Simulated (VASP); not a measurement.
# HoSi3 (Pm-3m) in VASP: single point with PBEsol

Aim: the single point of HoSi3 with PBEsol.

Program: VASP 6.6.1. These are calculated values, not measurements. Logs are shortened: lines on timing, memory, paths and dates and some standing lists are left out, and cuts for length are marked.

## Step 1: The cell of the first run

Symmetry: Pm-3m, No. 221, cubic system. Conventional cell: a = 4.022 Å, b = 4.022 Å, c = 4.022 Å, α = 90.00°, β = 90.00°, γ = 90.00°. Ho (site symmetry m-3m) has 12 Si at 2.84 Å within 3.7 Å. Si (site symmetry 4/mmm) has 4 Ho at 2.84 Å and 8 Si at 2.84 Å within 3.7 Å.

## Step 2: Single point, PBEsol, collinear spin, ferromagnetic start (16.26 Å³/atom)

Input file INCAR:

```
PREC = Accurate ; ENCUT = 520
EDIFF = 1E-6 ; ISMEAR = 0
SIGMA = 0.05 ; LREAL = False
LASPH = True ; NELM = 150
ALGO = Normal ; ISIF = 2
LWAVE = False ; LCHARG = False
ISPIN = 2 ; MAGMOM = 3.89 0 0 0
LORBIT = 11 ; LMAXMIX = 6
GGA = PS ; NBANDS = 28
```

Input file KPOINTS:

```
Automatic mesh
0
Gamma
  8 8 8
```

Input file POSCAR:

```
HoSi3
1.0
    4.0216931862      0.0000000000      0.0000000000
    0.0000000000      4.0216931862      0.0000000000
    0.0000000000      0.0000000000      4.0216931862
Ho Si
1 3
Direct
    0.0000000000      0.0000000000      0.0000000000
    0.0000000000      0.5000000000      0.5000000000
    0.5000000000      0.5000000000      0.0000000000
    0.5000000000      0.0000000000      0.5000000000
```

Potentials or basis: VASP PAW PBE potentials, release 64 (Ho, Si).

Run with:

```
> cat potpaw_PBE.64/Ho/POTCAR potpaw_PBE.64/Si/POTCAR > POTCAR
> mpirun -np 1 vasp_std > vasp.out
```

OUTCAR:

```text
PREC = Accurate
   ENCUT = 520
   EDIFF = 1E-6
   ISMEAR = 0
   LREAL = False
   LASPH = True
   NELM = 150
   ISIF = 2
   ISPIN = 2
   LORBIT = 11
   GGA = PS

 ion  position               nearest neighbor table
   1  0.000  0.000  0.000-   2 2.84   3 2.84   4 2.84   2 2.84   4 2.84   2 2.84   3 2.84   2 2.84
                             3 2.84   4 2.84   4 2.84   3 2.84
   2  0.000  0.500  0.500-   1 2.84   3 2.84   4 2.84   1 2.84   3 2.84   1 2.84   4 2.84   1 2.84
                             3 2.84   4 2.84   3 2.84   4 2.84
   3  0.500  0.500  0.000-   1 2.84   2 2.84   4 2.84   2 2.84   4 2.84   1 2.84   4 2.84   4 2.84
                             1 2.84   2 2.84   2 2.84   1 2.84
   4  0.500  0.000  0.500-   1 2.84   2 2.84   3 2.84   1 2.84   3 2.84   2 2.84   3 2.84   3 2.84
                             1 2.84   2 2.84   1 2.84   2 2.84

  LATTYP: Found a simple cubic cell.
 ALAT       =     4.0216931862

  Lattice vectors:

 A1 = (   4.0216931862,   0.0000000000,   0.0000000000)
 A2 = (   0.0000000000,   4.0216931862,   0.0000000000)
 A3 = (   0.0000000000,   0.0000000000,   4.0216931862)

Analysis of symmetry for initial positions (statically):
=====================================================================
 Subroutine PRICEL returns:
 Original cell was already a primitive cell.

 Routine SETGRP: Setting up the symmetry group for a
 simple cubic supercell.

 Subroutine GETGRP returns: Found 48 space group operations
 (whereof 48 operations were pure point group operations)
 out of a pool of 48 trial point group operations.

The static configuration has the point symmetry O_h .

Analysis of symmetry for dynamics (positions and initial velocities):
=====================================================================
 Subroutine PRICEL returns:
 Original cell was already a primitive cell.

 Routine SETGRP: Setting up the symmetry group for a
 simple cubic supercell.

 Subroutine GETGRP returns: Found 48 space group operations
 (whereof 48 operations were pure point group operations)
 out of a pool of 48 trial point group operations.

The dynamic configuration has the point symmetry O_h .

Analysis of structural, dynamic, and magnetic symmetry:
=====================================================================
 Subroutine PRICEL returns:
 Original cell was already a primitive cell.

 Routine SETGRP: Setting up the symmetry group for a
 simple cubic supercell.

 Subroutine GETGRP returns: Found 48 space group operations
 (whereof 48 operations were pure point group operations)
 out of a pool of 48 trial point group operations.

The overall configuration has the point symmetry O_h .

 Subroutine INISYM returns: Found 48 space group operations
 (whereof 48 operations are pure point group operations),
 and found     1 'primitive' translations

----------------------------------------------------------------------------------------

                                     Primitive cell

  volume of cell :      65.0469

  direct lattice vectors                    reciprocal lattice vectors
     4.021693186  0.000000000  0.000000000     0.248651489  0.000000000  0.000000000
     0.000000000  4.021693186  0.000000000     0.000000000  0.248651489  0.000000000
     0.000000000  0.000000000  4.021693186     0.000000000  0.000000000  0.248651489

  length of vectors
     4.021693186  4.021693186  4.021693186     0.248651489  0.248651489  0.248651489

  position of ions in fractional coordinates (direct lattice)
     0.000000000  0.000000000  0.000000000
     0.000000000  0.500000000  0.500000000
     0.500000000  0.500000000  0.000000000
     0.500000000  0.000000000  0.500000000

  ion indices of the primitive-cell ions
   primitive index   ion index
                 1           1
                 2           2
                 3           3
                 4           4

----------------------------------------------------------------------------------------

 KPOINTS: Automatic mesh

Automatic generation of k-mesh.
 Grid dimensions read from file:
 generate k-points for:    8    8    8

 Generating k-lattice:

  Cartesian coordinates                     Fractional coordinates (reciprocal lattice)
     0.031081436  0.000000000  0.000000000     0.125000000  0.000000000  0.000000000
     0.000000000  0.031081436  0.000000000     0.000000000  0.125000000  0.000000000
     0.000000000  0.000000000  0.031081436     0.000000000  0.000000000  0.125000000

  Length of vectors
     0.031081436  0.031081436  0.031081436

  Shift w.r.t. Gamma in fractional coordinates (k-lattice)
     0.000000000  0.000000000  0.000000000

 Subroutine IBZKPT returns following result:
 ===========================================

 Found     35 irreducible k-points:

 Following reciprocal coordinates:
            Coordinates               Weight
  0.000000  0.000000  0.000000      1.000000
  0.125000  0.000000  0.000000      6.000000
  0.250000  0.000000  0.000000      6.000000
  0.375000  0.000000  0.000000      6.000000
  0.500000  0.000000  0.000000      3.000000
  0.125000  0.125000  0.000000     12.000000
[... 16 lines left out ...]
  0.375000  0.375000  0.125000     24.000000
  0.500000  0.375000  0.125000     24.000000
 [... further k-points ...]
   k-points           NKPTS =     35   k-points in BZ     NKDIM =     35   number of bands    NBANDS=     28
   number of dos      NEDOS =    301   number of ions     NIONS =      4
   total plane-waves  NPLWV =  27000
   dimension x,y,z NGX =    30 NGY =   30 NGZ =   30
   dimension x,y,z NGXF=    60 NGYF=   60 NGZF=   60
   ions per type =               1   3
   NGX,Y,Z   is equivalent  to a cutoff of  12.40, 12.40, 12.40 a.u.
   NGXF,Y,Z  is equivalent  to a cutoff of  24.80, 24.80, 24.80 a.u.
 SYSTEM =  unknown system
   PREC   = accura    normal or accurate (medium, high low for compatibility)
   ISTART =      0    job   : 0-new  1-cont  2-samecut
   ICHARG =      2    charge: 1-file 2-atom 10-const
   ISPIN  =      2    spin polarized calculation?
   LNONCOLLINEAR =      F non collinear calculations
   LSORBIT =      F    spin-orbit coupling
   LASPH  =      T    aspherical Exc in radial PAW
   ENCUT  =  520.0 eV  38.22 Ry    6.18 a.u.   7.48  7.48  7.48*2*pi/ulx,y,z
   NELM   =    150;   NELMIN=  2; NELMDL= -5     # of ELM steps
   EDIFF  = 0.1E-05   stopping-criterion for ELM
   LREAL  =      F    real-space projection
   EDIFFG = 0.1E-04   stopping-criterion for IOM
   NSW    =      0    number of steps for IOM
   IBRION =     -1    ionic relax: 0-MD 1-quasi-New 2-CG
   NFREE  =      0    steps in history (QN), initial steepest desc. (CG)
   ISIF   =      2    stress and relaxation
   ISYM   =      2    0-nonsym 1-usesym 2-fastsym
   POTIM  = 0.5000    time-step for ionic-motion
   TEBEG  =    0.0;   TEEND  =   0.0 temperature during run
   PSTRESS=    0.0 pullay stress
   NELECT =      33.0000    total number of electrons
   NUPDOWN=      -1.0000    fix difference up-down
   EMIN   =  10.00;   EMAX   =-10.00  energy-range for DOS
   EFERMI =   0.00;   METHOD = LEGACY
   ISMEAR =     0;   SIGMA  =   0.05  broadening in eV -4-tet -1-fermi 0-gaus
   EFERMI_NEDOS =   21; number of points for ismear=-14 and -15
   IALGO  =     38    algorithm
   IMIX   =      4    mixing-type and parameters
     AMIX     =   0.40;   BMIX     =  1.00
     AMIX_MAG =   1.60;   BMIX_MAG =  1.00
  volume/ion in A,a.u.               =      16.26       109.74
  Fermi-wavevector in a.u.,A,eV,Ry     =   1.305681  2.467380 23.195265  1.704804
  Thomas-Fermi vector in A             =   2.436534
   LORBIT       =     11    0 simple, 1 ext, 2 COOP (PROOUT), +10 PAW based schemes
   GGA     = PS    functional components
   LHFCALC =     F    Hartree Fock is set to
   AEXX    =    0.0000 exact exchange contribution
   IVDW    =     0    specifies the selected vdW correction
   LEPSILON=     F    determine dielectric tensor
   LRPA    =     F    only Hartree local field effects (RPA)
 spin polarized calculation
 Gauss-broadening in eV      SIGMA  =   0.05
  energy-cutoff  :      520.00
  volume of cell :       65.05
 maximum number of plane-waves:      1775
 NGX is ok and might be reduce to    30
   NGX = 15   NGY = 15   NGZ = 15

 number of electron      33.0000008 magnetization       3.4357605

 Free energy of the ion-electron system (eV)
  ---------------------------------------------------
  ext. energy  EPLUGINS =         0.00000000
  ---------------------------------------------------
  free energy    TOTEN  =       -25.41791005 eV

  energy without entropy =      -25.40901322  energy(sigma->0) =      -25.41346163

 E-fermi :   7.9360     XC(G=0): -11.5573

 val. band max:        7.9341390013   @ k =   0.2500   0.2500   0.2500
 cond. band min:       7.9410511969   @ k =   0.5000   0.2500   0.1250
 fundamental gap:      0.0069121956
 Fermi energy:         7.9360322596

 spin component 1

 k-point     1 :       0.0000    0.0000    0.0000
  band No.  band energies     occupation
      1     -39.8347      1.00000
      2     -14.8675      1.00000
      3     -14.8675      1.00000
      4     -14.8675      1.00000
      5      -4.5110      1.00000
      6       2.5879      1.00000
[... 20 lines left out ...]
     27      14.5900      0.00000
     28      14.5900      0.00000

 k-point     2 :       0.1250    0.0000    0.0000
  band No.  band energies     occupation
      1     -39.8341      1.00000
      2     -14.8971      1.00000
      3     -14.8647      1.00000
      4     -14.8647      1.00000
      5      -4.3402      1.00000
      6       1.8796      1.00000
[... 20 lines left out ...]
     27      13.8416      0.00000
     28      13.8416      0.00000

 k-point     3 :       0.2500    0.0000    0.0000
  band No.  band energies     occupation
      1     -39.8327      1.00000
      2     -14.9671      1.00000
      3     -14.8581      1.00000
      4     -14.8581      1.00000
      5      -3.8464      1.00000
      6       0.5890      1.00000
[... 616 lines left out ...]
      3     -14.9972      1.00000
      4     -14.8606      1.00000
      5      -1.9445      1.00000
      6       0.2978      1.00000
[... 20 lines left out ...]
     27      15.3806      0.00000
     28      17.3143      0.00000

 k-point    24 :       0.5000    0.3750    0.1250
  band No.  band energies     occupation
      1     -39.8270      1.00000
      2     -15.0252      1.00000
      3     -14.9948      1.00000
      4     -14.8577      1.00000
      5      -1.5788      1.00000
      6      -0.2212      1.00000
[... 20 lines left out ...]
     27      16.3932      0.00000
     28      16.6595      0.00000

 [... further k-points ...]

 spin component 2

 k-point     1 :       0.0000    0.0000    0.0000
  band No.  band energies     occupation
      1     -38.2907      1.00000
      2     -13.8129      1.00000
      3     -13.8129      1.00000
      4     -13.8129      1.00000
      5      -4.5169      1.00000
      6       2.5758      1.00000
[... 20 lines left out ...]
     27      14.6159      0.00000
     28      14.6159      0.00000

 k-point     2 :       0.1250    0.0000    0.0000
  band No.  band energies     occupation
      1     -38.2900      1.00000
      2     -13.8491      1.00000
      3     -13.8095      1.00000
      4     -13.8095      1.00000
      5      -4.3410      1.00000
      6       1.8875      1.00000
[... 20 lines left out ...]
     27      13.8827      0.00000
     28      13.8827      0.00000

 k-point     3 :       0.2500    0.0000    0.0000
  band No.  band energies     occupation
      1     -38.2883      1.00000
      2     -13.9346      1.00000
      3     -13.8013      1.00000
      4     -13.8013      1.00000
      5      -3.8350      1.00000
      6       0.6079      1.00000
[... 616 lines left out ...]
      3     -13.9680      1.00000
      4     -13.8040      1.00000
      5      -1.9267      1.00000
      6       0.3001      1.00000
[... 20 lines left out ...]
     27      15.5974      0.00000
     28      17.5286      0.00000

 k-point    24 :       0.5000    0.3750    0.1250
  band No.  band energies     occupation
      1     -38.2814      1.00000
      2     -14.0020      1.00000
      3     -13.9652      1.00000
      4     -13.8003      1.00000
      5      -1.5744      1.00000
      6      -0.1888      1.00000
[... 20 lines left out ...]
     27      16.5826      0.00000
     28      16.9479      0.00000

 [... further k-points ...]
[... 5 lines left out ...]
  --------------------------------------------------------------------------------------
  -------------------------------------------------------------------------------------
  Total        0.0069521      0.0069521      0.0069521      0.0000000     -0.0000000      0.0000000
  in kB        0.1712387      0.1712387      0.1712387      0.0000000     -0.0000000      0.0000000
  external PRESSURE =       0.1712387 kB  Pullay stress =       0.0000000 kB

 VOLUME and BASIS-vectors are now :
 -----------------------------------------------------------------------------
  energy-cutoff  :      520.00
  volume of cell :       65.05
      direct lattice vectors                 reciprocal lattice vectors
     4.021693186  0.000000000  0.000000000     0.248651489  0.000000000  0.000000000
     0.000000000  4.021693186  0.000000000     0.000000000  0.248651489  0.000000000
     0.000000000  0.000000000  4.021693186     0.000000000  0.000000000  0.248651489

 POSITION                                       TOTAL-FORCE (eV/Angst)
 -----------------------------------------------------------------------------------
      0.00000      0.00000      0.00000         0.000000      0.000000      0.000000
      0.00000      2.01085      2.01085         0.000000      0.000000      0.000000
      2.01085      2.01085      0.00000         0.000000      0.000000      0.000000
      2.01085      0.00000      2.01085         0.000000      0.000000      0.000000
 -----------------------------------------------------------------------------------
    total drift:                               -0.000000     -0.000000     -0.000000

  FREE ENERGIE OF THE ION-ELECTRON SYSTEM (eV)
  ---------------------------------------------------
  free  energy   TOTEN  =       -25.4179100470 eV

  energy  without entropy=      -25.4090132199  energy(sigma->0) =      -25.41346163

 total charge

# of ion       s       p       d       f       tot
--------------------------------------------------
    1        2.067   5.747   0.706  10.219  18.739
    2        0.815   0.777   0.000   0.000   1.592
    3        0.815   0.777   0.000   0.000   1.592
    4        0.815   0.777   0.000   0.000   1.592
--------------------------------------------------
tot          4.512   8.076   0.706  10.219  23.514

 magnetization (x)

# of ion       s       p       d       f       tot
--------------------------------------------------
    1        0.003  -0.026   0.022   3.515   3.514
    2        0.004  -0.012   0.000   0.000  -0.008
    3        0.004  -0.012   0.000   0.000  -0.008
    4        0.004  -0.012   0.000   0.000  -0.008
--------------------------------------------------
tot          0.015  -0.063   0.022   3.515   3.488
```

Wall time 5.1 min (1 thread of AMD EPYC 7R13 (Zen 3), shared host); peak memory 0.23 GiB.

Results:

```
Free energy                                           : -25.4179 eV
Pressure                                              : 0.0 GPa
Net moment                                            : 3.44 μB per cell
Site moments                                          : Ho +3.51; Si -0.01 μB
Valence electrons inside the program's atomic spheres : Ho 18.74; Si 1.59
```

Caveat: the magnetic or orbital state may not be the lowest; the PAW data sets were made with another functional, which shifts forces and pressure a little; spin-orbit coupling is left out, which moves the levels of the heavy elements; semilocal functionals describe open f shells poorly, which spoils levels, moments and volumes. The state reached can hang on the start; a lower one may exist.
